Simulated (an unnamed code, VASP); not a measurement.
# GaP in two plane-wave programs

Wanted: the spread between two codes on one cell, functional and k mesh. The cell is generated by rule, not measured, and may not be a known phase. The structure shown is the end of the unnamed-code relaxation below.

Program: the unnamed code. Level of theory: plane waves, with VASP 6.6.1 beside it; PBE. Results are calculated unless marked as measured.

The structure was built from a prototype and need not be the compound's stable phase.

## 1. Starting point

It takes space group I-4m2 (No. 119, tetragonal). Conventional cell: a = 3.974 Å, b = 3.974 Å, c = 5.405 Å, α = 90.00°, β = 90.00°, γ = 90.00°. Nearest to Ga lie 4 P at 2.40 Å. Nearest to P lie 4 Ga at 2.40 Å. Farther neighbours are not listed.

## 2. The unnamed code: relaxation, PBE

The unnamed code runs on its default PAW (the set named soft_2) files.

This run makes the geometry at which the two programs are then compared.

input.yaml

```yaml
crystal:
  lattice:
    - [3.974, 0.0, 0.0]
    - [0.0, 3.974, 0.0]
    - [0.0, 0.0, 5.4329407122]
  atoms:
    - { symbol: Ga, position: [0.0, 0.0, 0.0] }
    - { symbol: P, position: [0.5, 0.0, 0.25] }
    - { symbol: Ga, position: [0.5, 0.5, 0.5] }
    - { symbol: P, position: [0.0, 0.5, 0.75] }
kpoints:
  mp_grid: { grid: [6, 6, 4] }
scf:
  occupations: { method: fixed }
  max_iter: 120
hamiltonian:
  xc: pbe
output: {}
relax:
  f_tol: 0.01
  max_steps: 40
  cell: { fix: [a, b, angles] }
```

On the command line:

```console
> dft run input.yaml --threads 4 --pin off --max-ram 10240MiB --backend cpu --events-out ev --progress --plain --runs-dir out
```

Numbers of over 12 decimals in the logs are rounded to 6 here.

The program printed:

```text
Engine: dft, aarch64-unknown-linux-gnu
Pseudopotentials: kind: paw
Pseudopotential: Ga, paw, valence charge 13, recommended cutoff 420 eV (normal), Ga.paw
Pseudopotential: P, paw, valence charge 5, recommended cutoff 420 eV (normal), P.paw
Functional definition: PBE
  parameter kappa = 0.804
  parameter beta = 0.066725
  exchange = pbe_x(kappa = kappa, mu = beta*pi^2/3)
  correlation = pbe_c(beta = beta)
Crystal: 4 atoms, lattice volume = 85.801 Å³
Basis set: ecut = 420 eV, 1651 PW (Γ), exchange–correlation on 54×54×80 points (8 copies of the dense FFT grid, shifted against one another)
Bands: 22, of which v1, the nominal top of the filled ones, is band 18 counted from 1 (17 counted from 0)
Symmetry: 16 space group operations
Space group: I-4m2 (ITA 119), of the structure as read, at distance tolerance 4.4e-5 Å
k-points: 30 of 144 (time reversal used)
Non-local potential: Ga, projectors of the file, l = 0: 2, l = 1: 2, l = 2: 3, l = 3: 1
Non-local potential: P, projectors of the file, l = 0: 2, l = 1: 2, l = 2: 2
PAW form: soft (Blöchl's): semilocal exchange-correlation on the pseudo side does not see the compensation charge
PAW one-centre angular grid: Ga, 590 points (default); XC on 64 Gauss nodes
PAW one-centre angular grid: P, 110 points (default); XC on 64 Gauss nodes
Initial density: superposition of atomic densities (neutral atoms: chi_scale 0, normalization atom), corrected by the library's trained network
Initial wavefunctions: pseudopotential atomic-orbital guess
Functional: x = pbe(κ = 0.804, μ = 0.219515), c = pbe(β = 0.066725)
SCF iter   1: F=—  HF=-9079.083377 eV  |F-HF|=—  |Δ(HF+E_count)|=         —  Δρ=1.42e-3  dr2=2.73e-3  ethr=1.77e-3  ⟨swp⟩=5.0  Hψ=2751  notcnv=0  defer=51
preconditioner: auto → Resta (q_TF=auto, 2.361 Å⁻¹)  ε∞=4.1  [insulator: Δε(μ)=1.229 eV  Ē_g=13.717 eV  n_scr=20 (ndim 8)  ℏωp=24.1 eV  f_vac=0.019  ε∞_Penn≈4.1]
SCF iter   2: F=—  HF=-9079.080845 eV  |F-HF|=—  |Δ(HF+E_count)|=   2.53e-3  Δρ=9.64e-4  dr2=8.60e-4  ethr=7.60e-6  ⟨swp⟩=2.8  Hψ=1552  notcnv=0  defer=60
SCF iter   3: F=—  HF=-9079.080796 eV  |F-HF|=—  |Δ(HF+E_count)|=   4.85e-5  Δρ=4.10e-4  dr2=2.54e-4  ethr=2.39e-6  ⟨swp⟩=2.0  Hψ=1268  notcnv=0  defer=60
SCF iter   4: F=—  HF=-9079.080902 eV  |F-HF|=—  |Δ(HF+E_count)|=   1.06e-4  Δρ=1.96e-4  dr2=3.04e-5  ethr=7.05e-7  ⟨swp⟩=2.0  Hψ=947  notcnv=0  defer=59
SCF iter   5: F=—  HF=-9079.080928 eV  |F-HF|=—  |Δ(HF+E_count)|=   2.56e-5  Δρ=4.41e-5  dr2=2.24e-6  ethr=8.44e-8  ⟨swp⟩=2.0  Hψ=1202  notcnv=0  defer=44
SCF iter   6: F=-9079.080932 eV  HF=-9079.080932 eV  |F-HF|=1.26e-7  |Δ(HF+E_count)|=   4.17e-6  Δρ=1.29e-5  dr2=8.34e-8  ethr=2.78e-10  ⟨swp⟩=4.4  Hψ=3080  notcnv=0
SCF 1 converged in 6 iterations: F = -9079.080932 eV  dr2 = 8.34e-8
  greatest PAW one-centre occupation: 0.994 electrons in one spin orbital (limit 2), on the Ga atom at site 2 (counted from 0), in its partial waves of l = 2
relax step   1: F+E_penalty+E_count = -9079.08093228 eV  Δ(F+E_penalty+E_count) = +0.000e0 eV  max|allowed force component| = 3.296e-17 eV/Å  Δτ_max = 0.0000 Å  P = -2.011 GPa  Ω = 85.801 Å³  fix = [a, b, alpha, beta, gamma]  reactions: a -2.737, b -2.737 GPa  (6 SCF iters, dr2 threshold 1.00e-7 eV, accepted)
[...]
relax step   2: F+E_penalty+E_count = -9079.08175765 eV  Δ(F+E_penalty+E_count) = -8.254e-4 eV  max|allowed force component| = 6.939e-17 eV/Å  Δτ_max = 0.0000 Å  P = -1.720 GPa  Ω = 85.431 Å³  energy of the carried Pulay correction = +8.477e-5 eV  fix = [a, b, alpha, beta, gamma]  reactions: a -2.539, b -2.539 GPa  (4 SCF iters, dr2 threshold 4.00e-7 eV, accepted)
[...]
relax step   3: F+E_penalty+E_count = -9079.08178968 eV  Δ(F+E_penalty+E_count) = -3.203e-5 eV  max|allowed force component| = 2.220e-16 eV/Å  Δτ_max = 0.0000 Å  P = -1.669 GPa  Ω = 85.367 Å³  energy of the carried Pulay correction = +9.960e-5 eV  fix = [a, b, alpha, beta, gamma]  reactions: a -2.504, b -2.504 GPa  (4 SCF iters, dr2 threshold 1.72e-8 eV, accepted)
[...]
relax step   4: F+E_penalty+E_count = -9079.08170267 eV  Δ(F+E_penalty+E_count) = +8.701e-5 eV  max|allowed force component| = 2.351e-16 eV/Å  Δτ_max = 0.0000 Å  P = -1.670 GPa  Ω = 85.367 Å³  fix = [a, b, alpha, beta, gamma]  reactions: a -2.504, b -2.504 GPa  stress off target by 1.41e-3 GPa on what of the cell is left free  SCF on the basis re-selected at this cell (its energy is not comparable with the rows above)  (7 SCF iters)
basis re-selected at this cell: Δ(F+E_penalty+E_count) = +8.701e-5 eV, ΔP = -0.001 GPa vs the last step (what re-selecting the basis moved, of the pressure what is left beyond the Pulay correction that the steps carried, after the strain that the cell walked since its last selection, with what the two solves' SCF thresholds leave and, on support functions, any second-order correction that the steps lacked; it is no m [...]
SCF converged after 7 iterations
Free energy (F): -9079.081703 eV
Harris-Foulkes:  -9079.081703 eV  (|F-HF|=2.55e-11)
Internal energy: -9079.081703 eV  (E = F + TS)
E sigma→0 (E₀):  -9079.081703 eV
Fermi energy:    6.566380 eV
--- Per-component energies (eV) ---
  E_band       = -135.586968
  E_kinetic    = 369.389135
  E_local      = -4470.715732  (includes V_loc(G=0)·N_el)
  E_nonlocal   = 917.661360
  E_hartree    = 2061.622292
  E_xc         = -259.893465
  E_vxc        = -235.854183  (∫ρ·V_xc dr)
  E_paw        = -5117.405260  (= ΣΔE_a)
  E_vpaw       = -839.311652  (= ΣTr[D̂ρ^β])
  E_aug_tail   = -0.000217  (compensation charges beyond the density's cutoff)
  E_ewald      = -2579.739815
  E_smearing   = -0.000000  (= −TS)
  E_closure    = 0.000000  (closes the sum)
  Σ components = -9079.081703   (vs F -9079.081703, Δ=0.00e0)
--- Forces (eV/Å), atoms counted from 1 ---
  atom   1  Ga    -0.00000000    -0.00000000    -0.00000000
  atom   2  P      0.00000000     0.00000000    -0.00000000
  atom   3  Ga    -0.00000000    -0.00000000     0.00000000
  atom   4  P      0.00000000     0.00000000    -0.00000000
  max |Σ_I F_I| component: 2.12e-16 eV/Å
--- Stress (GPa, compression-positive) ---
       -2.504235      -0.000000       0.000000
       -0.000000      -2.504235       0.000000
        0.000000       0.000000      -0.001408
  P = ⅓ Tr σ = -1.6700 GPa (-16.700 kbar)
--- Relaxed structure (3 steps of the walk, 3 accepted, 1 SCFs on fresh bases) ---
  F+E_penalty+E_count = -9079.08170267 eV   max|allowed force component| = 2.351e-16 eV/Å   (the final SCF, on the basis selected at the relaxed cell)
  cell:  # Å, volume = 85.3668 Å³
    - [3.974, 0.0, 0]
    - [0.0, 3.974, 0]
    - [0, 0, 5.405465]
  atoms:
    - { symbol: Ga, position: [0, 0, 0] }
    - { symbol: P, position: [0.500000, 0, 0.25] }
    - { symbol: Ga, position: [0.500000, 0.500000, 0.5] }
    - { symbol: P, position: [0, 0.500000, 0.750000] }
```

The job ended after 5.6 s (4 threads of Arm Neoverse V1, shared host; peak memory 0.38 GiB).

The column dr2 measures how far the density is from self-consistency, as an energy; F and HF (Harris–Foulkes) agree once it is small.

## 3. VASP: single point, PBE

The same cell, functional and mesh now go to VASP, with its own data sets.

Lines of VASP's logs that name or quote its potential files are left out.

INCAR

```
SYSTEM = GaP
PREC = Accurate
ENCUT = 500
EDIFF = 1E-06
NELM = 120
ISMEAR = 0
SIGMA = 0.01
LREAL = .FALSE.
ALGO = Normal
GGA = PE
NBANDS = 24
LORBIT = 11
LWAVE = .FALSE.
LCHARG = .FALSE.
ISIF = 2
LASPH = .TRUE.
GGA_COMPAT = .FALSE.
EFERMI = MIDGAP
```

POSCAR

```
GaP
1.0
    3.9740000000      0.0000000000      0.0000000000
    0.0000000000      3.9740000000      0.0000000000
    0.0000000000      0.0000000000      5.4054647300
Ga P
2 2
Direct
    0.0000000000      0.0000000000      0.0000000000
    0.5000000000      0.5000000000      0.5000000000
    0.5000000000      0.0000000000      0.2500000000
    0.0000000000      0.5000000000      0.7500000000
```

KPOINTS

```
Automatic mesh
0
Gamma
6 6 4
0 0 0
```

The projector-augmented-wave data sets are Ga_d and P (PBE family, release 64).

On the command line:

```console
> mpirun -np 1 vasp_std
```

The program printed:

```text
[banner, memory and clock lines left out]
running    1 mpi-ranks, on    1 nodes
 distrk:  each k-point on    1 cores,    1 groups
 distr:  one band on    1 cores,    1 groups

 POSCAR found type information on POSCAR GaP
 POSCAR found :  2 types and       4 ions
 LDA part: xc-table for (Slater+PW92), standard interpolation
 POSCAR, INCAR and KPOINTS ok, starting setup
 FFT: planning ... GRIDC
 FFT: planning ... GRID_SOFT
 FFT: planning ... GRID
 WAVECAR not read
 entering main loop
       N       E                     dE             d eps       ncg     rms          rms(c)
DAV:   1     0.229697473601E+03    0.22970E+03   -0.17392E+04  1480   0.212E+03
DAV:   2     0.653041648224E+01   -0.22317E+03   -0.21650E+03  1560   0.448E+02
DAV:   3    -0.180257245236E+02   -0.24556E+02   -0.24441E+02  1800   0.119E+02
DAV:   4    -0.187145542013E+02   -0.68883E+00   -0.68840E+00  1808   0.220E+01
DAV:   5    -0.187292802970E+02   -0.14726E-01   -0.14723E-01  1872   0.285E+00    0.569E+00
DAV:   6    -0.182568407515E+02    0.47244E+00   -0.10070E+00  2104   0.131E+01    0.348E+00
DAV:   7    -0.182166191006E+02    0.40222E-01   -0.36434E-01  1672   0.302E+00    0.153E+00
DAV:   8    -0.182183353909E+02   -0.17163E-02   -0.60990E-02  1776   0.321E+00    0.156E-01
DAV:   9    -0.182176038009E+02    0.73159E-03   -0.92716E-03  1888   0.170E+00    0.591E-02
DAV:  10    -0.182178714197E+02   -0.26762E-03   -0.10545E-03  1632   0.272E-01    0.281E-02
DAV:  11    -0.182180034752E+02   -0.13206E-03   -0.22701E-04  1832   0.952E-02    0.211E-02
DAV:  12    -0.182180050424E+02   -0.15672E-05   -0.11266E-05  1952   0.466E-02    0.968E-03
DAV:  13    -0.182180049386E+02    0.10386E-06   -0.62634E-06  1768   0.316E-02
   1 F= -.18218005E+02 E0= -.18218005E+02  d E =0.000000E+00
```

Hardware: 1 MPI rank of Intel Xeon Platinum 8488C (Sapphire Rapids), shared host.

From OUTCAR (step 3):

```text
ion  position               nearest neighbor table
   1  0.000  0.000  0.000-   3 2.40   4 2.40   4 2.40   3 2.40
   2  0.500  0.500  0.500-   3 2.40   4 2.40   3 2.40   4 2.40
   3  0.500  0.000  0.250-   1 2.40   2 2.40   2 2.40   1 2.40
   4  0.000  0.500  0.750-   1 2.40   2 2.40   1 2.40   2 2.40

  LATTYP: Found a simple tetragonal cell.
 ALAT       =     3.9740000000
 C/A-ratio  =     1.3602075315

 Subroutine GETGRP returns: Found  8 space group operations
 (whereof  8 operations were pure point group operations)

The static configuration has the point symmetry D_2d.

 Found     30 irreducible k-points:

   k-points           NKPTS =     30   k-points in BZ     NKDIM =     30   number of bands    NBANDS=     24

   dimension x,y,z NGX =    30 NGY =   30 NGZ =   40
   dimension x,y,z NGXF=    60 NGYF=   60 NGZF=   80

   ENCUT  =  500.0 eV  36.75 Ry    6.06 a.u.   7.25  7.25  9.86*2*pi/ulx,y,z

   NELECT =      36.0000    total number of electrons

 k-points in reciprocal lattice and weights: Automatic mesh
   0.00000000  0.00000000  0.00000000       0.007
   0.16666667  0.00000000  0.00000000       0.028
   0.33333333  0.00000000  0.00000000       0.028
   0.50000000  0.00000000  0.00000000       0.014
   0.16666667  0.16666667  0.00000000       0.028
   0.33333333  0.16666667  0.00000000       0.056
   0.50000000  0.16666667  0.00000000       0.028
   0.33333333  0.33333333  0.00000000       0.028
   0.50000000  0.33333333  0.00000000       0.028
[...]
0.50000000  0.33333333  0.50000000       0.028
   0.50000000  0.50000000  0.50000000       0.007

 average (electrostatic) potential at core
       1 -65.8621       2 -65.8621       3 -83.8949       4 -83.8949

 E-fermi :   4.8837

 k-point     1 :       0.0000    0.0000    0.0000
  band No.  band energies     occupation
    ...
     14       1.4615      2.00000
     15       1.4615      2.00000
     16       4.0627      2.00000
     17       4.0627      2.00000
     18       4.2584      2.00000
     19       5.5090      0.00000
     20       5.7287      0.00000
     21       5.7526      0.00000
     22       7.9772      0.00000
     23       8.0647      0.00000
    ...

 k-point     2 :       0.1667    0.0000    0.0000
  band No.  band energies     occupation
    ...
     14       0.7913      2.00000
     15       1.6427      2.00000
     16       2.4126      2.00000
     17       3.6341      2.00000
     18       3.9387      2.00000
     19       5.9275      0.00000
     20       6.5177      0.00000
     21       7.2303      0.00000
     22       8.2524      0.00000
     23       8.2717      0.00000
    ...

 k-point     3 :       0.3333    0.0000    0.0000
  band No.  band energies     occupation
    ...
     14       0.4419      2.00000
     15       0.4422      2.00000
     16       2.1482      2.00000
     17       2.3196      2.00000
     18       3.5225      2.00000
     19       6.4356      0.00000
     20       7.0401      0.00000
     21       8.8831      0.00000
     22       8.9756      0.00000
     23       9.7231      0.00000
    ...

  Total       -1.3096188     -1.3096188      0.0254789      0.0000000      0.0000000     -0.0000000
  in kB      -24.5791419    -24.5791419      0.4781923      0.0000000      0.0000000     -0.0000000
  external PRESSURE =     -16.2266971 kB  Pullay stress =       0.0000000 kB

  energy-cutoff  :      500.00
  volume of cell :       85.37
      direct lattice vectors                 reciprocal lattice vectors
     3.974000000  0.000000000  0.000000000     0.251635632  0.000000000  0.000000000
     0.000000000  3.974000000  0.000000000     0.000000000  0.251635632  0.000000000
     0.000000000  0.000000000  5.405464730     0.000000000  0.000000000  0.184997970

 POSITION                                       TOTAL-FORCE (eV/Angst)
 -----------------------------------------------------------------------------------
      0.00000      0.00000      0.00000         0.000000      0.000000     -0.000000
      1.98700      1.98700      2.70273        -0.000000     -0.000000     -0.000000
      1.98700      0.00000      1.35137         0.000000      0.000000     -0.000000
      0.00000      1.98700      4.05410         0.000000      0.000000      0.000000
 -----------------------------------------------------------------------------------
    total drift:                                0.000000      0.000000      0.000000

  FREE ENERGIE OF THE ION-ELECTRON SYSTEM (eV)
  ---------------------------------------------------
  free  energy   TOTEN  =       -18.2180049386 eV

  energy  without entropy=      -18.2180049386  energy(sigma->0) =      -18.21800494

 total charge
# of ion       s       p       d       tot
------------------------------------------
    1        0.858   0.791  10.002  11.651
    2        0.858   0.791  10.002  11.651
    3        1.024   1.492   0.000   2.516
    4        1.024   1.492   0.000   2.516
--------------------------------------------------
tot          3.765   4.566  20.003  28.335

[... 3 further parts left out ...]
```

The run ends at a pressure of -1.62 GPa.

## 4. Side by side

Known differences besides the potentials themselves: fixed occupations in the unnamed code, narrow Gaussian smearing in VASP; the cutoff is 420 eV in the unnamed code and 500 eV in VASP; the unnamed code's pressure holds a Pulay correction, VASP's none. Total energies have different zeros and are not compared.

Compared:

```
              quantity  unnamed  VASP  difference
        pressure (GPa)   -1.67  -1.62       -0.05
gap on the k mesh (eV)   1.254  1.251      +0.003
```

A gap on the mesh is an upper bound, since the band edges may lie between its points.

## 5. What came out

| Property | Result |
| --- | --- |
| difference in gap on the k mesh (single point, PBE) | 0.0030 eV |

In words: The difference in gap on the k mesh is 0.0030 eV (single point, PBE), within the 0.08 eV picked in this series as the mark of a large difference. Such differences can come from data sets, numerical settings and the points named under the comparisons, not from the functional's error against experiment.

[Lines on the potential files, build, host, timing and source positions are cut from VASP's logs without a mark.]

[Logs are printed without paths, hosts, clocks, repeated set-up lines and the standing remarks that a program may print on its own settings, such as how far it seeks lower states.]

[Hosts, paths, dates, database ids (printed as entryN), source tags and the programs' standing remarks are cut or masked in the printed files.]

[VASP runs that did not converge can be left out without a line of their own.]
